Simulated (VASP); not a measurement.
# Cd2TeO (P6/mmm) in VASP: a series of runs, part 2 of 3

VASP 6.6.1. The steps go on from the part before.

**3. Relaxation of cell and atoms, PBE**

This run uses another cell than the first one, of 24.82 Å³/atom, 1.163 times its volume.

INCAR reads:

```
ALGO     = Fast           # electronic algorithm
EDIFF    = 1E-4           # SCF threshold, eV
EDIFFG   = -0.08          # ionic threshold
ENCUT    = 520            # plane-wave cutoff, eV
GGA      = PE             # functional
IBRION   = 2              # ionic algorithm
ISIF     = 3              # what is computed and relaxed
ISMEAR   = 0              # smearing method
LASPH    = T              # aspherical terms in the spheres
LCHARG   = F              # write CHGCAR
LREAL    = F              # projectors in reciprocal space
LWAVE    = F              # write WAVECAR
NELM     = 60             # most SCF steps
NSW      = 24             # ionic steps
PREC     = Normal         # precision mode
SIGMA    = 0.15           # smearing width, eV
```

KPOINTS reads:

```
k-points
0
Gamma
  3 3 4
```

POSCAR reads:

```
Cd2TeO
1.0
    5.2814786200      0.0000000000      0.0000000000
    0.0000000000      5.2814786200      0.0000000000
    0.0000000000      0.0000000000      3.5596619500
Cd Te O
2 1 1
Direct
    0.0000000000      0.5000000000      0.0000000000
    0.5000000000      0.0000000000      0.0000000000
    0.5000000000      0.5000000000      0.0000000000
    0.0000000000      0.0000000000      0.5000000000
```

Potentials or basis: VASP PAW PBE potentials, release 64 (Cd, Te, O).

Run with:

```sh
cat potpaw_PBE.64/Cd/POTCAR potpaw_PBE.64/Te/POTCAR potpaw_PBE.64/O/POTCAR > POTCAR
mpirun -np 1 vasp_std > vasp.out
```

OUTCAR:

```text
EDIFF = 1E-4
   EDIFFG = -0.08
   ENCUT = 520
   GGA = PE
   IBRION = 2
   ISIF = 3
   ISMEAR = 0
   LASPH = T
   LREAL = F
   NELM = 60
   NSW = 24
   PREC = Normal

 ion  position               nearest neighbor table
   1  0.000  0.500  0.000-   3 2.64   3 2.64   2 3.73   2 3.73   2 3.73   2 3.73
   2  0.500  0.000  0.000-   3 2.64   3 2.64   1 3.73   1 3.73   1 3.73   1 3.73
   3  0.500  0.500  0.000-   1 2.64   2 2.64   2 2.64   1 2.64
   4  0.000  0.000  0.500-

  LATTYP: Found a simple tetragonal cell.
 ALAT       =     5.2814786200
 C/A-ratio  =     0.6739896544

  Lattice vectors:

 A1 = (   5.2814786200,   0.0000000000,   0.0000000000)
 A2 = (   0.0000000000,   5.2814786200,   0.0000000000)
 A3 = (   0.0000000000,   0.0000000000,   3.5596619500)

Analysis of symmetry for initial positions (statically):
=====================================================================
 Subroutine PRICEL returns:
 Original cell was already a primitive cell.

 Routine SETGRP: Setting up the symmetry group for a
 simple tetragonal supercell.

 Subroutine GETGRP returns: Found 16 space group operations
 (whereof 16 operations were pure point group operations)
 out of a pool of 16 trial point group operations.

The static configuration has the point symmetry D_4h.

Analysis of symmetry for dynamics (positions and initial velocities):
[... 142 lines left out ...]

 Free energy of the ion-electron system (eV)
  ---------------------------------------------------
  ext. energy  EPLUGINS =         0.00000000
  ---------------------------------------------------
  free energy    TOTEN  =        -8.31649639 eV

  energy without entropy =       -8.28738664  energy(sigma->0) =       -8.30194152

------------------------ aborting loop because EDIFF is reached ----------------------------------------

  FORCE on cell =-STRESS in cart. coord.  units (eV):
  Direction    XX          YY          ZZ          XY          YZ          ZX
  --------------------------------------------------------------------------------------
  -------------------------------------------------------------------------------------
  Total        2.5191062      2.5191062     -2.8130223      0.0000000      0.0000000      0.0000000
  in kB       40.6478199     40.6478199    -45.3903936      0.0000000      0.0000000      0.0000000
  external PRESSURE =      11.9684154 kB  Pullay stress =       0.0000000 kB
[... 177 lines left out ...]
--------------------------------------- Ionic step        6  -------------------------------------------

 number of electron      35.9999900 magnetization

 Free energy of the ion-electron system (eV)
  ---------------------------------------------------
  ext. energy  EPLUGINS =         0.00000000
  ---------------------------------------------------
  free energy    TOTEN  =        -8.68028067 eV

  energy without entropy =       -8.63974765  energy(sigma->0) =       -8.66001416

 E-fermi :   2.9456     XC(G=0):  -9.6930

 val. band max:        2.9257575775   @ k =   0.0000   0.0000   0.0000
 cond. band min:       2.9461132363   @ k =   0.3333   0.0000   0.2500
 fundamental gap:      0.0203556588
 Fermi energy:         2.9456114300

 k-point     1 :       0.0000    0.0000    0.0000
  band No.  band energies     occupation
      1     -12.5667      2.00000
      2     -10.5697      2.00000
      3      -6.3684      2.00000
      4      -6.3140      2.00000
      5      -6.0810      2.00000
      6      -5.9010      2.00000
[... 245 lines left out ...]
  FREE ENERGIE OF THE ION-ELECTRON SYSTEM (eV)
  ---------------------------------------------------
  free  energy   TOTEN  =        -8.6802806712 eV

  energy  without entropy=       -8.6397476527  energy(sigma->0) =       -8.66001416

 reached required accuracy - stopping structural energy minimisation
```

CONTCAR:

```text
Cd2TeO
   1.00000000000000
     5.4799370331085520   -0.0000000000000000    0.0000000000000000
     0.0000000000000000    5.4799370331085520    0.0000000000000000
     0.0000000000000000    0.0000000000000000    3.1598240782778819
  Cd              Te              O
     2     1     1
Direct
     0.0000000000000000    0.5000000000000000    1.0000000000000000
     0.5000000000000000    0.0000000000000000    0.0000000000000000
     0.5000000000000000    0.5000000000000000    1.0000000000000000
     1.0000000000000000    0.0000000000000000    0.5000000000000000

  0.00000000E+00  0.00000000E+00  0.00000000E+00
  0.00000000E+00  0.00000000E+00  0.00000000E+00
  0.00000000E+00  0.00000000E+00  0.00000000E+00
  0.00000000E+00  0.00000000E+00  0.00000000E+00
```

Wall time 28 s (1 thread of AMD EPYC 9R45 (Zen 5), shared host); peak memory 0.13 GiB.

What came out:

```yaml
Free_energy: -8.6803 eV
Relaxed_volume: 23.72 Å³/atom
Relaxed_cell: a = 5.480 Å, b = 5.480 Å, c = 3.160 Å, α = 90.00°, β = 90.00°, γ = 90.00°
Space_group_after_relaxing_to_0.05_Å: P4/mmm (No. 123)
Energy_gained_by_relaxing: 90.9 meV/atom
Ionic_steps: 6
Pressure_after_relaxing: -0.3 GPa
Band_gap_on_the_k_mesh: none (metal or under the smearing width)
```

Stress tensor (GPa, compression positive):
```
-0.44  0.00  0.00
 0.00 -0.44  0.00
 0.00  0.00  0.10
```

Step by step:
```
step  energy change (eV)  largest force (eV/Å)  pressure (GPa)  volume (Å³)
   1              0.0000                0.0000            1.20        99.29
   2             -0.1833                0.0000           -2.20       101.84
   3             -0.2360                0.0000           -3.51       103.82
   4             -0.3174                0.0000           -2.13        98.67
   5             -0.3176                0.0000           -2.25        98.86
   6             -0.3638                0.0000           -0.26        94.89
```

Final structure:
```
Cd Te O
1.0
     5.47994    0.00000    0.00000
     0.00000    5.47994    0.00000
     0.00000    0.00000    3.15982
Cd Te O
2 1 1
Direct
  0.00000 0.50000 0.00000
  0.50000 0.00000 0.00000
  0.50000 0.50000 0.00000
  0.00000 0.00000 0.50000
```

Levels at points of the mesh, in eV from the Fermi level:
```tsv
k point	band 15	band 16	band 17	band 18	band 19	band 20	band 21	band 22
(0.00, 0.00, 0.00)	-2.66	-2.43	-1.32	-1.32	-0.02	1.85	5.55	5.55
(0.00, 0.00, 0.50)	-3.11	-1.90	-0.78	-0.78	0.98	1.65	1.85	1.90
```

Caveat: the k mesh is coarse (spacing up to 0.44 Å⁻¹), so the values aren't converged; the relaxation stopped at a loose force limit of 0.08 eV/Å, so its end isn't a converged minimum.

**4. Relaxation of cell and atoms, PBE**

This run uses another cell than the first one, of 21.80 Å³/atom, 1.022 times its volume.

INCAR is that of step 3.

KPOINTS reads:

```
k-points
0
Gamma
  4 4 3
```

POSCAR reads:

```
Cd2TeO
1.0
    3.9500000000      0.0000000000      0.0000000000
    0.0000000000      3.9500000000      0.0000000000
    0.0000000000      0.0000000000      5.5900000000
Cd Te O
2 1 1
Direct
    0.5000000000      0.0000000000      0.6800000000
    0.0000000000      0.5000000000      0.3200000000
    0.0000000000      0.0000000000      0.0000000000
    0.5000000000      0.5000000000      0.5000000000
```

Potentials or basis: VASP PAW PBE potentials, release 64 (Cd, Te, O).

Run with:

```sh
cat potpaw_PBE.64/Cd/POTCAR potpaw_PBE.64/Te/POTCAR potpaw_PBE.64/O/POTCAR > POTCAR
mpirun -np 1 vasp_std > vasp.out
```

OUTCAR:

```text
EDIFF = 1E-4
   EDIFFG = -0.08
   ENCUT = 520
   GGA = PE
   IBRION = 2
   ISIF = 3
   ISMEAR = 0
   LASPH = T
   LREAL = F
   NELM = 60
   NSW = 24
   PREC = Normal

 ion  position               nearest neighbor table
   1  0.500  0.000  0.680-   4 2.22   4 2.22   3 2.66   3 2.66   2 3.44   2 3.44   2 3.44   2 3.44

   2  0.000  0.500  0.320-   4 2.22   4 2.22   3 2.66   3 2.66   1 3.44   1 3.44   1 3.44   1 3.44

   3  0.000  0.000  0.000-   1 2.66   2 2.66   2 2.66   1 2.66
   4  0.500  0.500  0.500-   1 2.22   2 2.22   1 2.22   2 2.22

  LATTYP: Found a simple tetragonal cell.
 ALAT       =     3.9500000000
 C/A-ratio  =     1.4151898734

  Lattice vectors:

 A1 = (   3.9500000000,   0.0000000000,   0.0000000000)
 A2 = (   0.0000000000,   3.9500000000,   0.0000000000)
 A3 = (   0.0000000000,   0.0000000000,   5.5900000000)

Analysis of symmetry for initial positions (statically):
=====================================================================
 Subroutine PRICEL returns:
 Original cell was already a primitive cell.

 Routine SETGRP: Setting up the symmetry group for a
 simple tetragonal supercell.

 Subroutine GETGRP returns: Found  8 space group operations
 (whereof  8 operations were pure point group operations)
 out of a pool of 16 trial point group operations.

The static configuration has the point symmetry D_2d.

Analysis of symmetry for dynamics (positions and initial velocities):
=====================================================================
 Subroutine PRICEL returns:
 Original cell was already a primitive cell.

 Routine SETGRP: Setting up the symmetry group for a
 simple tetragonal supercell.

 Subroutine GETGRP returns: Found  8 space group operations
 (whereof  8 operations were pure point group operations)
 out of a pool of 16 trial point group operations.

The dynamic configuration has the point symmetry D_2d.

 Subroutine INISYM returns: Found  8 space group operations
 (whereof  8 operations are pure point group operations),
 and found     1 'primitive' translations
[... 96 lines left out ...]
   PSTRESS=    0.0 pullay stress
   NELECT =      36.0000    total number of electrons
   NUPDOWN=      -1.0000    fix difference up-down
   EMIN   =  10.00;   EMAX   =-10.00  energy-range for DOS
   EFERMI =   0.00;   METHOD = LEGACY
   ISMEAR =     0;   SIGMA  =   0.15  broadening in eV -4-tet -1-fermi 0-gaus
   EFERMI_NEDOS =   21; number of points for ismear=-14 and -15
   IALGO  =     68    algorithm
   IMIX   =      4    mixing-type and parameters
     AMIX     =   0.40;   BMIX     =  1.00
     AMIX_MAG =   1.60;   BMIX_MAG =  1.00
  volume/ion in A,a.u.               =      21.80       147.14
  Fermi-wavevector in a.u.,A,eV,Ry     =   1.218916  2.303417 20.214930  1.485755
  Thomas-Fermi vector in A             =   2.354186
   LORBIT       =      0    0 simple, 1 ext, 2 COOP (PROOUT), +10 PAW based schemes
   GGA     = PE    functional components
   LHFCALC =     F    Hartree Fock is set to
   AEXX    =    0.0000 exact exchange contribution
   IVDW    =     0    specifies the selected vdW correction
   LEPSILON=     F    determine dielectric tensor
   LRPA    =     F    only Hartree local field effects (RPA)
 conjugate gradient relaxation of ions
 non-spin polarized calculation
 RMM-DIIS sequential band-by-band and
 Gauss-broadening in eV      SIGMA  =   0.15
  energy-cutoff  :      520.00
  volume of cell :       87.22
 maximum number of plane-waves:      2381
   NGX = 15   NGY = 15   NGZ = 21

--------------------------------------- Ionic step        1  -------------------------------------------

 number of electron      35.9999986 magnetization

 Free energy of the ion-electron system (eV)
  ---------------------------------------------------
  ext. energy  EPLUGINS =         0.00000000
  ---------------------------------------------------
  free energy    TOTEN  =       -11.36413988 eV

  energy without entropy =      -11.35674330  energy(sigma->0) =      -11.36044159

------------------------ aborting loop because EDIFF is reached ----------------------------------------

  FORCE on cell =-STRESS in cart. coord.  units (eV):
  Direction    XX          YY          ZZ          XY          YZ          ZX
  --------------------------------------------------------------------------------------
  -------------------------------------------------------------------------------------
  Total        6.5177163      6.5177163      5.9625284      0.0000000      0.0000000      0.0000000
  in kB      119.7291885    119.7291885    109.5304928      0.0000000      0.0000000      0.0000000
  external PRESSURE =     116.3296233 kB  Pullay stress =       0.0000000 kB
[... 177 lines left out ...]
--------------------------------------- Ionic step        6  -------------------------------------------

 number of electron      36.0000078 magnetization

 Free energy of the ion-electron system (eV)
  ---------------------------------------------------
  ext. energy  EPLUGINS =         0.00000000
  ---------------------------------------------------
  free energy    TOTEN  =       -11.80765850 eV

  energy without entropy =      -11.79969136  energy(sigma->0) =      -11.80367493

 E-fermi :   2.2899     XC(G=0):  -9.2130

 val. band max:        2.1855106007   @ k =   0.5000   0.0000   0.3333
 cond. band min:       2.6759904767   @ k =   0.2500   0.0000   0.0000
 fundamental gap:      0.4904798760
 Fermi energy:         2.2898562182

 k-point     1 :       0.0000    0.0000    0.0000
  band No.  band energies     occupation
      1     -15.0427      2.00000
      2      -8.9322      2.00000
      3      -6.1331      2.00000
      4      -6.1331      2.00000
      5      -6.0313      2.00000
      6      -5.9690      2.00000
[... 320 lines left out ...]
  FREE ENERGIE OF THE ION-ELECTRON SYSTEM (eV)
  ---------------------------------------------------
  free  energy   TOTEN  =       -11.8076584966 eV

  energy  without entropy=      -11.7996913589  energy(sigma->0) =      -11.80367493

 reached required accuracy - stopping structural energy minimisation
```

Wall time 24 s (1 thread of AMD EPYC 9R45 (Zen 5), shared host); peak memory 0.13 GiB.

What came out:

| Property | Result |
| --- | --- |
| Free energy | -11.8077 eV |
| Relaxed volume | 25.05 Å³/atom |
| Relaxed cell | a = 4.167 Å, b = 4.167 Å, c = 5.768 Å, α = 90.00°, β = 90.00°, γ = 90.00° |
| Space group after relaxing (to 0.05 Å) | P-4m2 (No. 115) |
| Energy gained by relaxing | 110.9 meV/atom |
| Ionic steps | 6 |
| Pressure after relaxing | 0.2 GPa |
| Largest force after relaxing | 0.030 eV/Å |
| Band gap on the k mesh | none (metal or under the smearing width) |

Forces on the atoms (eV/Å):
```
Cd   0.000  0.000 -0.030
Cd   0.000  0.000  0.030
Te   0.000  0.000  0.000
O    0.000  0.000  0.000
```

Stress tensor (GPa, compression positive):
```
 0.33  0.00  0.00
 0.00  0.33  0.00
 0.00  0.00 -0.11
```

The path:
| step | energy change (eV) | largest force (eV/Å) | pressure (GPa) | volume (Å³) |
| --- | --- | --- | --- | --- |
| 1 | 0.0000 | 0.5055 | 11.63 | 87.22 |
| 2 | -0.3355 | 0.0468 | -3.90 | 108.77 |
| 3 | -0.4372 | 0.0964 | -0.07 | 100.70 |
| 4 | -0.4369 | 0.1053 | 0.14 | 100.42 |
| 5 | -0.4389 | 0.0827 | 0.18 | 100.36 |
| 6 | -0.4435 | 0.0300 | 0.18 | 100.19 |

Final structure:
```
Cd Te O
1.0
     4.16749    0.00000    0.00000
     0.00000    4.16749    0.00000
     0.00000    0.00000    5.76843
Cd Te O
2 1 1
Cartesian
  2.0837 0.0000 3.8889
  0.0000 2.0837 1.8795
  0.0000 0.0000 5.7684
  2.0837 2.0837 2.8842
```

Levels at points of the mesh, in eV from the Fermi level:
```tsv
k point	band 15	band 16	band 17	band 18	band 19	band 20	band 21	band 22
(0.00, 0.00, 0.00)	-2.81	-1.27	-0.92	-0.23	-0.23	3.69	3.69	6.72
(0.50, 0.00, 0.00)	-2.48	-2.39	-2.30	-0.17	2.11	2.31	3.93	4.86
(0.50, 0.50, 0.00)	-2.60	-2.19	-2.19	-1.69	1.80	2.91	3.48	3.48
```

Caveat: the k mesh is coarse (spacing up to 0.40 Å⁻¹), so the values aren't converged; the relaxation stopped at a loose force limit of 0.08 eV/Å, so its end isn't a converged minimum.

**5. Relaxation of cell and atoms, PBE**

This run uses another cell than the first one, of 22.09 Å³/atom, 1.035 times its volume.

INCAR is that of step 4.

KPOINTS is that of step 4.

POSCAR reads:

```
Cd2TeO
1.0
    3.9690667900      0.0000000000      0.0000000000
    0.0000000000      3.9690667900      0.0000000000
    0.0000000000      0.0000000000      5.6091925200
Cd Te O
2 1 1
Direct
    0.0000000000      0.0000000000      0.5000000000
    0.5000000000      0.5000000000      0.0000000000
    0.0000000000      0.0000000000      0.0000000000
    0.5000000000      0.5000000000      0.5000000000
```

Run with:

```sh
cat potpaw_PBE.64/Cd/POTCAR potpaw_PBE.64/Te/POTCAR potpaw_PBE.64/O/POTCAR > POTCAR
mpirun -np 1 vasp_std > vasp.out
```

Wall time 13 s (1 thread of AMD EPYC 9R45 (Zen 5), shared host); peak memory 0.13 GiB.

It converged, with:

```yaml
Free_energy: -10.3029 eV
Relaxed_volume: 22.33 Å³/atom
Relaxed_cell: a = 4.038 Å, b = 4.038 Å, c = 5.479 Å, α = 90.00°, β = 90.00°, γ = 90.00°
Space_group_after_relaxing_to_0.05_Å: P4/mmm (No. 123)
Energy_gained_by_relaxing: 6.8 meV/atom
Ionic_steps: 3
Pressure_after_relaxing: -0.2 GPa
Band_gap_on_the_k_mesh: none (metal or under the smearing width)
```

Step by step:
| step | energy change (eV) | largest force (eV/Å) | pressure (GPa) | volume (Å³) |
| --- | --- | --- | --- | --- |
| 1 | 0.0000 | 0.0000 | 0.34 | 88.36 |
| 2 | -0.0231 | 0.0000 | 0.01 | 88.95 |
| 3 | -0.0274 | 0.0000 | -0.25 | 89.33 |

Final structure:
```cif
data_structure
_symmetry_space_group_name_H-M 'P 1'
_symmetry_Int_Tables_number 1
_cell_length_a 4.0378
_cell_length_b 4.0378
_cell_length_c 5.4791
_cell_angle_alpha 90.000
_cell_angle_beta 90.000
_cell_angle_gamma 90.000
_cell_volume 89.33
loop_
_atom_site_label
_atom_site_type_symbol
_atom_site_fract_x
_atom_site_fract_y
_atom_site_fract_z
_atom_site_occupancy
Cd1 Cd 0.00000 0.00000 0.50000 1
Cd2 Cd 0.50000 0.50000 0.00000 1
Te1 Te 0.00000 0.00000 0.00000 1
O1 O 0.50000 0.50000 0.50000 1
```

Levels at points of the mesh, in eV from the Fermi level:
| k point | band 15 | band 16 | band 17 | band 18 | band 19 | band 20 | band 21 | band 22 |
| --- | --- | --- | --- | --- | --- | --- | --- | --- |
| (0.00, 0.00, 0.00) | -2.19 | -0.87 | -0.86 | -0.66 | -0.66 | 0.33 | 5.01 | 7.47 |
| (0.50, 0.00, 0.00) | -2.50 | -1.63 | -0.60 | -0.20 | 1.98 | 3.89 | 4.18 | 4.66 |
| (0.50, 0.50, 0.00) | -2.81 | -1.48 | -1.38 | -1.38 | -1.31 | 0.63 | 6.29 | 6.29 |

Caveat: the k mesh is coarse (spacing up to 0.40 Å⁻¹), so the values aren't converged; the relaxation stopped at a loose force limit of 0.08 eV/Å, so its end isn't a converged minimum. Spin-orbit coupling is left out, which matters for the levels of Te.

(Continued in part 3 of 3.)
